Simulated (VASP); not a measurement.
Level of theory: PBEsol GGA, VASP's PBE PAW potentials (set 64) (plane waves; VASP).

VASP ran on this input.

KPOINTS:
```
k-points along high-symmetry lines
12
Line-mode
Reciprocal
  0.000000   0.000000   0.000000 ! GAMMA
  0.000000   0.500000   0.000000 ! X

  0.000000   0.500000   0.000000 ! X
  0.500000   0.500000   0.000000 ! M

  0.500000   0.500000   0.000000 ! M
  0.000000   0.000000   0.000000 ! GAMMA

  0.000000   0.000000   0.000000 ! GAMMA
  0.500000   0.500000   0.500000 ! R

  0.500000   0.500000   0.500000 ! R
  0.000000   0.500000   0.000000 ! X

  0.500000   0.500000   0.500000 ! R
  0.500000   0.500000   0.000000 ! M

  0.500000   0.500000   0.000000 ! M
  0.500000   0.000000   0.000000 ! X_1
```

POSCAR:
```
FeGe
1
    4.5958234143     0.0000000000     0.0000000000
    0.0000000000     4.5958234143     0.0000000000
    0.0000000000     0.0000000000     4.5958234143
Fe Ge
4 4
Direct
  0.8638755877   0.6361244123   0.3638755877
  0.3638755877   0.8638755877   0.6361244123
  0.1361244123   0.1361244123   0.1361244123
  0.6361244123   0.3638755877   0.8638755877
  0.1580885821   0.3419114179   0.6580885821
  0.6580885821   0.1580885821   0.3419114179
  0.8419114179   0.8419114179   0.8419114179
  0.3419114179   0.6580885821   0.1580885821
```

INCAR:
```
! general
SYSTEM =FeGe
PREC   =Accurate
ENCUT  =400   ! plane-wave cut-off (eV)
LREAL  =.FALSE.
LASPH  =.TRUE.   ! aspherical one-centre terms
ICHARG =11   ! fixed density

! electronic loop
EDIFF  =1E-7   ! SCF stop (eV)
NELM   =100   ! most electronic steps
ALGO   =Normal   ! blocked Davidson
LMAXMIX=4

! smearing
ISMEAR =0   ! Gaussian
SIGMA  =0.05

! functional
GGA    =PS

! spin
ISPIN  =2
MAGMOM =4*1.1 4*-0.1

! output
LWAVE  =.FALSE.
LCHARG =.FALSE.
LORBIT =11   ! lm-projected
```

POTCAR, in this order: Fe Ge_d (PBE.64 set). Program: vasp_std. Read from the step before: CHGCAR.

What VASP printed:

File OSZICAR:
```
       N       E                     dE             d eps       ncg     rms          rms(c)
DAV:   1     0.874905015639E+03    0.87491E+03   -0.31285E+04 20848   0.382E+03
DAV:   2     0.126676975297E+03   -0.74823E+03   -0.72341E+03 18144   0.891E+02
DAV:   3    -0.440723295241E+02   -0.17075E+03   -0.16331E+03 18156   0.258E+02
DAV:   4    -0.568582777601E+02   -0.12786E+02   -0.12589E+02 21148   0.814E+01
DAV:   5    -0.571738926067E+02   -0.31561E+00   -0.31484E+00 21084   0.141E+01
DAV:   6    -0.571838966726E+02   -0.10004E-01   -0.10001E-01 23640   0.221E+00
DAV:   7    -0.571842273801E+02   -0.33071E-03   -0.33067E-03 23696   0.318E-01
DAV:   8    -0.571842420105E+02   -0.14630E-04   -0.14630E-04 25186   0.593E-02
DAV:   9    -0.571842424243E+02   -0.41377E-06   -0.41359E-06 17632   0.716E-03
DAV:  10    -0.571842424427E+02   -0.18432E-07   -0.18437E-07 13358   0.159E-03
   1 F= -.57184242E+02 E0= -.57178143E+02  d E =-.121989E-01  mag=     4.0429
```

**OUTCAR**
```



 magnetization (x)

# of ion       s       p       d       tot
------------------------------------------
    1        0.001   0.001   1.178   1.179
    2        0.001   0.001   1.178   1.179
    3        0.001   0.001   1.178   1.179
    4        0.001   0.001   1.178   1.179
    5       -0.008  -0.047  -0.003  -0.058
    6       -0.008  -0.047  -0.003  -0.058
    7       -0.008  -0.047  -0.003  -0.058
    8       -0.008  -0.047  -0.003  -0.058
--------------------------------------------------
tot         -0.028  -0.187   4.700   4.485
```
(Selected blocks of OUTCAR.)

**OUTCAR**
```
 val. band max:        8.5209151005   @ k =   0.0455   0.0455   0.0455

 cond. band min:       8.5250240209   @ k =   0.0000   0.1364   0.0000



 spin component 1

 k-point     1 :       0.0000    0.0000    0.0000
  band No.  band energies     occupation
      1     -16.0304      1.00000
      2     -16.0304      1.00000
      3     -16.0304      1.00000
      4     -15.9879      1.00000
      5     -15.9879      1.00000
      6     -15.9879      1.00000
      7     -15.9657      1.00000
      8     -15.9657      1.00000
      9     -15.9657      1.00000
     10     -15.9380      1.00000
     11     -15.9378      1.00000
     12     -15.9378      1.00000
     13     -15.9082      1.00000
     14     -15.9082      1.00000
     15     -15.9082      1.00000
     16     -15.8918      1.00000
     17     -15.8918      1.00000
     18     -15.8775      1.00000
     19     -15.8775      1.00000
     20     -15.8775      1.00000
     21      -5.1780      1.00000
     22      -0.0982      1.00000
     23      -0.0982      1.00000
     24      -0.0982      1.00000
     25       3.4095      1.00000
     26       3.4095      1.00000
     27       3.4095      1.00000
     28       4.9849      1.00000
     29       4.9849      1.00000
     30       4.9849      1.00000
     31       5.4185      1.00000
     32       5.5966      1.00000
     33       5.5966      1.00000
     34       5.8074      1.00000
     35       5.8074      1.00000
     36       5.8074      1.00000
     37       6.4642      1.00000
     38       6.4642      1.00000
     39       6.4642      1.00000
     40       7.7436      1.00000
     41       7.7436      1.00000
     42       7.7455      1.00000
     43       7.7455      1.00000
     44       7.7455      1.00000
     45       8.3905      0.99989
     46       8.3905      0.99989
     47       8.3905      0.99989
     48      10.5722      0.00000
     49      10.5722      0.00000
     50      10.5722      0.00000
...
```

The density is held fixed in this step, so its total energy and stress have no physical meaning. The occupations and the site moments are summed over the k-points of the path alone, not over a full mesh, so the site moments aren't those of the self-consistent state. The "val. band max" and "cond. band min" lines don't show a gap: this ferromagnetic state is a metal.

The compound is FeGe in the B20 structure. It was relaxed first, which changed the volume by -7 %.
